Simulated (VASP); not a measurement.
# Si (Pm-3m) in VASP: further runs

Si is run at these levels: PBE; tasks: single point, relaxation of cell and atoms.

Program: VASP 6.6.1. These are calculated values, not measurements. Logs are shortened: lines on timing, memory, paths and dates and some standing lists are left out, and cuts for length are marked.

## Step 1: The cell of the first run

The structure is cubic, space group Pm-3m (No. 221). Conventional cell: a = 2.294 Å, b = 2.294 Å, c = 2.294 Å, α = 90.00°, β = 90.00°, γ = 90.00°. Si (site symmetry m-3m) has 6 Si at 2.29 Å within 3.0 Å.

## Step 2: Single point, PBE

The input, INCAR:

```
ALGO = Normal ; EDIFF = 1E-7
ENCUT = 520 ; GGA = PE
ISIF = 2 ; ISMEAR = -1
LASPH = T ; LCHARG = F
LREAL = F ; LWAVE = F
NBANDS = 8 ; NELM = 60
PREC = Accurate ; SIGMA = 0.1
```

The input, KPOINTS:

```
k-points
0
Gamma
  16 16 16
```

The input, POSCAR:

```
Si
1.0
    2.2944710605      0.0000000000      0.0000000000
    0.0000000000      2.2944710605      0.0000000000
    0.0000000000      0.0000000000      2.2944710605
Si
1
Direct
    0.0000000000      0.0000000000      0.0000000000
```

Potentials or basis: VASP PAW PBE potentials, release 64 (Si).

Launch:

```console
cat potpaw_PBE.64/Si/POTCAR > POTCAR
mpirun -np 1 vasp_std > vasp.out
```

OUTCAR:

```text
EDIFF = 1E-7
   ENCUT = 520
   GGA = PE
   ISIF = 2
   ISMEAR = -1
   LASPH = T
   LREAL = F
   NELM = 60
   PREC = Accurate

 ion  position               nearest neighbor table
   1  0.000  0.000  0.000-

  LATTYP: Found a simple cubic cell.
 ALAT       =     2.2944710605

  Lattice vectors:

 A1 = (   2.2944710605,   0.0000000000,   0.0000000000)
 A2 = (   0.0000000000,   2.2944710605,   0.0000000000)
 A3 = (   0.0000000000,   0.0000000000,   2.2944710605)

Analysis of symmetry for initial positions (statically):
=====================================================================
 Subroutine PRICEL returns:
 Original cell was already a primitive cell.

 Routine SETGRP: Setting up the symmetry group for a
 simple cubic supercell.

 Subroutine GETGRP returns: Found 48 space group operations
 (whereof 48 operations were pure point group operations)
 out of a pool of 48 trial point group operations.

The static configuration has the point symmetry O_h .

Analysis of symmetry for dynamics (positions and initial velocities):
=====================================================================
 Subroutine PRICEL returns:
 Original cell was already a primitive cell.

 Routine SETGRP: Setting up the symmetry group for a
 simple cubic supercell.

 Subroutine GETGRP returns: Found 48 space group operations
 (whereof 48 operations were pure point group operations)
 out of a pool of 48 trial point group operations.

The dynamic configuration has the point symmetry O_h .

 Subroutine INISYM returns: Found 48 space group operations
 (whereof 48 operations are pure point group operations),
 and found     1 'primitive' translations

----------------------------------------------------------------------------------------

                                     Primitive cell

  volume of cell :      12.0795

  direct lattice vectors                    reciprocal lattice vectors
     2.294471060  0.000000000  0.000000000     0.435830295  0.000000000  0.000000000
     0.000000000  2.294471060  0.000000000     0.000000000  0.435830295  0.000000000
     0.000000000  0.000000000  2.294471060     0.000000000  0.000000000  0.435830295

  length of vectors
     2.294471060  2.294471060  2.294471060     0.435830295  0.435830295  0.435830295

  position of ions in fractional coordinates (direct lattice)
     0.000000000  0.000000000  0.000000000
[... 75 lines left out ...]
   NELM   =     60;   NELMIN=  2; NELMDL= -5     # of ELM steps
   EDIFF  = 0.1E-06   stopping-criterion for ELM
   LREAL  =      F    real-space projection
   EDIFFG = 0.1E-05   stopping-criterion for IOM
   NSW    =      0    number of steps for IOM
   IBRION =     -1    ionic relax: 0-MD 1-quasi-New 2-CG
   NFREE  =      0    steps in history (QN), initial steepest desc. (CG)
   ISIF   =      2    stress and relaxation
   ISYM   =      2    0-nonsym 1-usesym 2-fastsym
   POTIM  = 0.5000    time-step for ionic-motion
   TEBEG  =    0.0;   TEEND  =   0.0 temperature during run
   PSTRESS=    0.0 pullay stress
   NELECT =       4.0000    total number of electrons
   NUPDOWN=      -1.0000    fix difference up-down
   EMIN   =  10.00;   EMAX   =-10.00  energy-range for DOS
   EFERMI =   0.00;   METHOD = LEGACY
   ISMEAR =    -1;   SIGMA  =   0.10  broadening in eV -4-tet -1-fermi 0-gaus
   EFERMI_NEDOS =   21; number of points for ismear=-14 and -15
   IALGO  =     38    algorithm
   IMIX   =      4    mixing-type and parameters
     AMIX     =   0.40;   BMIX     =  1.00
     AMIX_MAG =   1.60;   BMIX_MAG =  1.00
  volume/ion in A,a.u.               =      12.08        81.52
  Fermi-wavevector in a.u.,A,eV,Ry     =   1.132606  2.140315 17.453508  1.282797
  Thomas-Fermi vector in A             =   2.269308
   LORBIT       =      0    0 simple, 1 ext, 2 COOP (PROOUT), +10 PAW based schemes
   GGA     = PE    functional components
   LHFCALC =     F    Hartree Fock is set to
   AEXX    =    0.0000 exact exchange contribution
   IVDW    =     0    specifies the selected vdW correction
   LEPSILON=     F    determine dielectric tensor
   LRPA    =     F    only Hartree local field effects (RPA)
 non-spin polarized calculation
  energy-cutoff  :      520.00
  volume of cell :       12.08
 maximum number of plane-waves:       341
 NGX is ok and might be reduce to    18
   NGX =  9   NGY =  9   NGZ =  9

 number of electron       4.0000000 magnetization

 Free energy of the ion-electron system (eV)
  ---------------------------------------------------
  ext. energy  EPLUGINS =         0.00000000
  ---------------------------------------------------
  free energy    TOTEN  =        -4.52835551 eV

  energy without entropy =       -4.51912444  energy(sigma->0) =       -4.52373997

 E-fermi :  12.3028     XC(G=0): -11.8298

 val. band max:       12.2773601318   @ k =   0.5000   0.5000   0.0000
 cond. band min:      12.3788078299   @ k =   0.5000   0.5000   0.0625
 fundamental gap:      0.1014476982
 Fermi energy:        12.3027959866

 k-point     1 :       0.0000    0.0000    0.0000
  band No.  band energies     occupation
      1      -3.6557      2.00000
      2      19.7898      0.00000
      3      19.7898      0.00000
      4      22.1366      0.00000
      5      22.1366      0.00000
      6      22.1366      0.00000
      7      32.0353      0.00000
      8      41.4763      0.00000
[... 243 lines left out ...]
 k-point    24 :       0.5000    0.1250    0.0000
  band No.  band energies     occupation
      1       2.9409      2.00000
      2       4.0167      2.00000
      3      20.4905      0.00000
      4      24.1108      0.00000
      5      27.3743      0.00000
      6      28.8560      0.00000
      7      28.8873      0.00000
      8      33.1632      0.00000

 [... further k-points ...]

------------------------ aborting loop because EDIFF is reached ----------------------------------------

  FORCE on cell =-STRESS in cart. coord.  units (eV):
  Direction    XX          YY          ZZ          XY          YZ          ZX
  --------------------------------------------------------------------------------------
  -------------------------------------------------------------------------------------
  Total        4.1351341      4.1351341      4.1351341      0.0000000      0.0000000      0.0000000
  in kB      548.4694246    548.4694246    548.4694246      0.0000000      0.0000000      0.0000000
  external PRESSURE =     548.4694246 kB  Pullay stress =       0.0000000 kB

 VOLUME and BASIS-vectors are now :
 -----------------------------------------------------------------------------
  energy-cutoff  :      520.00
  volume of cell :       12.08
      direct lattice vectors                 reciprocal lattice vectors
     2.294471060  0.000000000  0.000000000     0.435830295  0.000000000  0.000000000
     0.000000000  2.294471060  0.000000000     0.000000000  0.435830295  0.000000000
     0.000000000  0.000000000  2.294471060     0.000000000  0.000000000  0.435830295

 POSITION                                       TOTAL-FORCE (eV/Angst)
 -----------------------------------------------------------------------------------
      0.00000      0.00000      0.00000         0.000000      0.000000      0.000000
 -----------------------------------------------------------------------------------
    total drift:                               -0.000000      0.000000      0.000000

  FREE ENERGIE OF THE ION-ELECTRON SYSTEM (eV)
  ---------------------------------------------------
  free  energy   TOTEN  =        -4.5283555072 eV

  energy  without entropy=       -4.5191244381  energy(sigma->0) =       -4.52373997
```

stdout:

```text
POSCAR found type information on POSCAR Si
 POSCAR found :  1 types and       1 ions
 scaLAPACK will be used
 LDA part: xc-table for (Slater+PW92), standard interpolation
 POSCAR, INCAR and KPOINTS ok, starting setup
 FFT: planning ... GRIDC
 FFT: planning ... GRID_SOFT
 FFT: planning ... GRID
 WAVECAR not read
 entering main loop
```

Wall time 7.5 s (1 thread of Intel Xeon 6975P-C (Granite Rapids), shared host); peak memory 0.11 GiB.

Results:

* Free energy: -4.5284 eV
* Pressure: 54.8 GPa
* Band gap on the k mesh: zero (band 2 reaches 19.79 eV, above the bottom of band 3 at 9.57 eV)

## Step 3: Single point, PBE

The input, INCAR:

```
SYSTEM = Si
PREC = Accurate
ENCUT = 520
EDIFF = 1E-7
ISMEAR = -1
SIGMA = 0.1
LREAL = .FALSE.
LASPH = .TRUE.
NELM = 100
ALGO = Normal
ISIF = 2
LWAVE = .FALSE.
LCHARG = .FALSE.
GGA = PE
NBANDS = 8
```

The input, KPOINTS:

```
Automatic mesh
0
G
  16 16 16
  0 0 0
```

The input, POSCAR:

```
Si
1.0
    2.2941773137      0.0000000000      0.0000000000
    0.0000000000      2.2941773137      0.0000000000
    0.0000000000      0.0000000000      2.2941773137
Si
1
Direct
    0.0000000000      0.0000000000      0.0000000000
```

Potentials or basis: VASP PAW PBE potentials, release 64 (Si).

Launch:

```console
cat potpaw_PBE.64/Si/POTCAR > POTCAR
mpirun -np 1 vasp_std > vasp.out
```

OUTCAR:

```text
SYSTEM = Si
   PREC = Accurate
   ENCUT = 520
   EDIFF = 1E-7
   ISMEAR = -1
   LREAL = .FALSE.
   LASPH = .TRUE.
   NELM = 100
   ISIF = 2
   GGA = PE

 ion  position               nearest neighbor table
   1  0.000  0.000  0.000-

  LATTYP: Found a simple cubic cell.
 ALAT       =     2.2941773137

  Lattice vectors:

 A1 = (   2.2941773137,   0.0000000000,   0.0000000000)
 A2 = (   0.0000000000,   2.2941773137,   0.0000000000)
 A3 = (   0.0000000000,   0.0000000000,   2.2941773137)

Analysis of symmetry for initial positions (statically):
=====================================================================
 Subroutine PRICEL returns:
 Original cell was already a primitive cell.

 Routine SETGRP: Setting up the symmetry group for a
 simple cubic supercell.

 Subroutine GETGRP returns: Found 48 space group operations
 (whereof 48 operations were pure point group operations)
 out of a pool of 48 trial point group operations.

The static configuration has the point symmetry O_h .

Analysis of symmetry for dynamics (positions and initial velocities):
=====================================================================
 Subroutine PRICEL returns:
 Original cell was already a primitive cell.

 Routine SETGRP: Setting up the symmetry group for a
 simple cubic supercell.

 Subroutine GETGRP returns: Found 48 space group operations
 (whereof 48 operations were pure point group operations)
 out of a pool of 48 trial point group operations.

The dynamic configuration has the point symmetry O_h .

 Subroutine INISYM returns: Found 48 space group operations
 (whereof 48 operations are pure point group operations),
 and found     1 'primitive' translations

----------------------------------------------------------------------------------------

                                     Primitive cell

  volume of cell :      12.0748

  direct lattice vectors                    reciprocal lattice vectors
     2.294177314  0.000000000  0.000000000     0.435886099  0.000000000  0.000000000
     0.000000000  2.294177314  0.000000000     0.000000000  0.435886099  0.000000000
     0.000000000  0.000000000  2.294177314     0.000000000  0.000000000  0.435886099

  length of vectors
     2.294177314  2.294177314  2.294177314     0.435886099  0.435886099  0.435886099

  position of ions in fractional coordinates (direct lattice)
     0.000000000  0.000000000  0.000000000

  ion indices of the primitive-cell ions
   primitive index   ion index
                 1           1

----------------------------------------------------------------------------------------

 KPOINTS: Automatic mesh

Automatic generation of k-mesh.
 Grid dimensions read from file:
 generate k-points for:   16   16   16

 Generating k-lattice:

  Cartesian coordinates                     Fractional coordinates (reciprocal lattice)
     0.027242881  0.000000000  0.000000000     0.062500000  0.000000000  0.000000000
     0.000000000  0.027242881  0.000000000     0.000000000  0.062500000  0.000000000
     0.000000000  0.000000000  0.027242881     0.000000000  0.000000000  0.062500000

  Length of vectors
     0.027242881  0.027242881  0.027242881

  Shift w.r.t. Gamma in fractional coordinates (k-lattice)
     0.000000000  0.000000000  0.000000000

 Subroutine IBZKPT returns following result:
 ===========================================

 Found    165 irreducible k-points:

 Following reciprocal coordinates:
            Coordinates               Weight
  0.000000  0.000000  0.000000      1.000000
  0.062500  0.000000  0.000000      6.000000
  0.125000  0.000000  0.000000      6.000000
  0.187500  0.000000  0.000000      6.000000
  0.250000  0.000000  0.000000      6.000000
  0.312500  0.000000  0.000000      6.000000
[... 16 lines left out ...]
  0.437500  0.125000  0.000000     24.000000
  0.500000  0.125000  0.000000     12.000000
 [... further k-points ...]
   k-points           NKPTS =    165   k-points in BZ     NKDIM =    165   number of bands    NBANDS=      8
   number of dos      NEDOS =    301   number of ions     NIONS =      1
   total plane-waves  NPLWV =   5832
   dimension x,y,z NGX =    18 NGY =   18 NGZ =   18
   dimension x,y,z NGXF=    36 NGYF=   36 NGZF=   36
   ions per type =               1
   NGX,Y,Z   is equivalent  to a cutoff of  13.04, 13.04, 13.04 a.u.
   NGXF,Y,Z  is equivalent  to a cutoff of  26.09, 26.09, 26.09 a.u.
 SYSTEM =  Si
   PREC   = accura    normal or accurate (medium, high low for compatibility)
   ISTART =      0    job   : 0-new  1-cont  2-samecut
   ICHARG =      2    charge: 1-file 2-atom 10-const
   ISPIN  =      1    spin polarized calculation?
   LNONCOLLINEAR =      F non collinear calculations
   LSORBIT =      F    spin-orbit coupling
   LASPH  =      T    aspherical Exc in radial PAW
   ENCUT  =  520.0 eV  38.22 Ry    6.18 a.u.   4.27  4.27  4.27*2*pi/ulx,y,z
   NELM   =    100;   NELMIN=  2; NELMDL= -5     # of ELM steps
   EDIFF  = 0.1E-06   stopping-criterion for ELM
   LREAL  =      F    real-space projection
   EDIFFG = 0.1E-05   stopping-criterion for IOM
   NSW    =      0    number of steps for IOM
   IBRION =     -1    ionic relax: 0-MD 1-quasi-New 2-CG
   NFREE  =      0    steps in history (QN), initial steepest desc. (CG)
   ISIF   =      2    stress and relaxation
   ISYM   =      2    0-nonsym 1-usesym 2-fastsym
   POTIM  = 0.5000    time-step for ionic-motion
   TEBEG  =    0.0;   TEEND  =   0.0 temperature during run
   PSTRESS=    0.0 pullay stress
   NELECT =       4.0000    total number of electrons
   NUPDOWN=      -1.0000    fix difference up-down
   EMIN   =  10.00;   EMAX   =-10.00  energy-range for DOS
   EFERMI =   0.00;   METHOD = LEGACY
   ISMEAR =    -1;   SIGMA  =   0.10  broadening in eV -4-tet -1-fermi 0-gaus
   EFERMI_NEDOS =   21; number of points for ismear=-14 and -15
   IALGO  =     38    algorithm
   IMIX   =      4    mixing-type and parameters
     AMIX     =   0.40;   BMIX     =  1.00
     AMIX_MAG =   1.60;   BMIX_MAG =  1.00
  volume/ion in A,a.u.               =      12.07        81.48
  Fermi-wavevector in a.u.,A,eV,Ry     =   1.132751  2.140589 17.457978  1.283125
  Thomas-Fermi vector in A             =   2.269453
   LORBIT       =      0    0 simple, 1 ext, 2 COOP (PROOUT), +10 PAW based schemes
   GGA     = PE    functional components
   LHFCALC =     F    Hartree Fock is set to
   AEXX    =    0.0000 exact exchange contribution
   IVDW    =     0    specifies the selected vdW correction
   LEPSILON=     F    determine dielectric tensor
   LRPA    =     F    only Hartree local field effects (RPA)
 non-spin polarized calculation
  energy-cutoff  :      520.00
  volume of cell :       12.07
 maximum number of plane-waves:       341
 NGX is ok and might be reduce to    18
   NGX =  9   NGY =  9   NGZ =  9

 number of electron       4.0000000 magnetization

 Free energy of the ion-electron system (eV)
  ---------------------------------------------------
  ext. energy  EPLUGINS =         0.00000000
  ---------------------------------------------------
  free energy    TOTEN  =        -4.52676574 eV

  energy without entropy =       -4.51753516  energy(sigma->0) =       -4.52215045

 E-fermi :  12.3087     XC(G=0): -11.8314

 val. band max:       12.2809827895   @ k =   0.5000   0.5000   0.0000
 cond. band min:      12.3824577304   @ k =   0.5000   0.5000   0.0625
 fundamental gap:      0.1014749409
 Fermi energy:        12.3087058351

 k-point     1 :       0.0000    0.0000    0.0000
  band No.  band energies     occupation
      1      -3.6538      2.00000
      2      19.7957      0.00000
      3      19.7957      0.00000
      4      22.1456      0.00000
      5      22.1456      0.00000
      6      22.1456      0.00000
      7      32.0471      0.00000
      8      41.4886      0.00000

 k-point     2 :       0.0625    0.0000    0.0000
  band No.  band energies     occupation
      1      -3.5469      2.00000
      2      18.2004      0.00000
      3      19.8831      0.00000
      4      22.2324      0.00000
      5      22.2324      0.00000
      6      23.5880      0.00000
      7      32.4203      0.00000
      8      40.7167      0.00000
[... 221 lines left out ...]
 k-point    23 :       0.4375    0.1250    0.0000
  band No.  band energies     occupation
      1       1.8557      2.00000
      2       5.2924      2.00000
      3      20.0827      0.00000
      4      24.5505      0.00000
      5      26.6333      0.00000
      6      28.7226      0.00000
      7      29.8211      0.00000
      8      33.2930      0.00000

 k-point    24 :       0.5000    0.1250    0.0000
  band No.  band energies     occupation
      1       2.9452      2.00000
      2       4.0197      2.00000
      3      20.4981      0.00000
      4      24.1179      0.00000
      5      27.3857      0.00000
      6      28.8666      0.00000
      7      28.8957      0.00000
      8      33.1729      0.00000

 [... further k-points ...]
[... 5 lines left out ...]
  --------------------------------------------------------------------------------------
  -------------------------------------------------------------------------------------
  Total        4.1420589      4.1420589      4.1420589      0.0000000      0.0000000      0.0000000
  in kB      549.5989671    549.5989671    549.5989671      0.0000000      0.0000000      0.0000000
  external PRESSURE =     549.5989671 kB  Pullay stress =       0.0000000 kB

 VOLUME and BASIS-vectors are now :
 -----------------------------------------------------------------------------
  energy-cutoff  :      520.00
  volume of cell :       12.07
      direct lattice vectors                 reciprocal lattice vectors
     2.294177314  0.000000000  0.000000000     0.435886099  0.000000000  0.000000000
     0.000000000  2.294177314  0.000000000     0.000000000  0.435886099  0.000000000
     0.000000000  0.000000000  2.294177314     0.000000000  0.000000000  0.435886099

 POSITION                                       TOTAL-FORCE (eV/Angst)
 -----------------------------------------------------------------------------------
      0.00000      0.00000      0.00000         0.000000      0.000000      0.000000
 -----------------------------------------------------------------------------------
    total drift:                                0.000000     -0.000000      0.000000

  FREE ENERGIE OF THE ION-ELECTRON SYSTEM (eV)
  ---------------------------------------------------
  free  energy   TOTEN  =        -4.5267657419 eV

  energy  without entropy=       -4.5175351598  energy(sigma->0) =       -4.52215045
```

stdout:

```text
POSCAR found type information on POSCAR Si
 POSCAR found :  1 types and       1 ions
 scaLAPACK will be used
 LDA part: xc-table for (Slater+PW92), standard interpolation
 POSCAR, INCAR and KPOINTS ok, starting setup
 FFT: planning ... GRIDC
 FFT: planning ... GRID_SOFT
 FFT: planning ... GRID
 WAVECAR not read
 entering main loop
```

Run time: 7.6 s. Hardware: 1 thread of Intel Xeon 6975P-C (Granite Rapids), shared host; peak memory 0.11 GiB.

Results:

```yaml
Free_energy: -4.5268 eV
Pressure: 55.0 GPa
Band_gap_on_the_k_mesh: zero (band 2 reaches 19.80 eV, above the bottom of band 3 at 9.58 eV)
```

Levels at points of the mesh, in eV from the Fermi level:
```tsv
k point	band 1	band 2	band 3	band 4	band 5
(0.00, 0.00, 0.00)	-15.96	7.49	7.49	9.84	9.84
(0.50, 0.00, 0.00)	-9.78	-8.68	10.81	14.77	14.77
(0.50, 0.50, 0.00)	-3.77	-3.77	-2.73	-0.03	19.60
(0.50, 0.50, 0.50)	0.96	0.96	0.96	4.51	4.51
```

(Continued in part 2 of 3.)
